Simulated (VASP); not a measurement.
Here is the system:

```xyz
8
Lattice="10.7807 0.0000 0.0000 0.0000 3.6031 0.0000 0.0000 0.0000 4.5231" Properties=species:S:1:pos:R:3 pbc="T T T"
Ge     9.3389     0.8886     1.5246
Ge     1.3557     2.7549     2.8517
Ge     6.7439     2.7877     3.9445
Ge     4.1481     0.8049     0.5456
S      7.1043     0.9373     2.3023
S      3.7699     2.6782     2.3234
S      8.9187     2.6435     0.0819
S      1.7435     0.9174     4.5185
```

Calculation: HSE06 screened hybrid, VASP's PBE PAW potentials (set 64) (plane waves; VASP). Run with 300 eV cut-off, 2×4×3 Γ-centred mesh, Gaussian smearing of 0.020 eV, potentials Ge_d S.

At this cut-off the stress carries a Pulay error, which pulls relaxed volumes low.

Give the stress tensor in GPa (positive for a compressed cell).

```
 0.50   0.41   0.92
 0.41  -0.50  -0.43
 0.92  -0.43  -2.81
```
The pressure is its mean diagonal, -0.93 GPa.

The structure comes from a computed database's GeS entry, a phase known from measurement. The cell was not relaxed at this level, atoms are displaced from their ideal sites. The k-mesh is coarse (spacing up to 0.46 per Å, 2π included), so the numbers may not be converged in it.
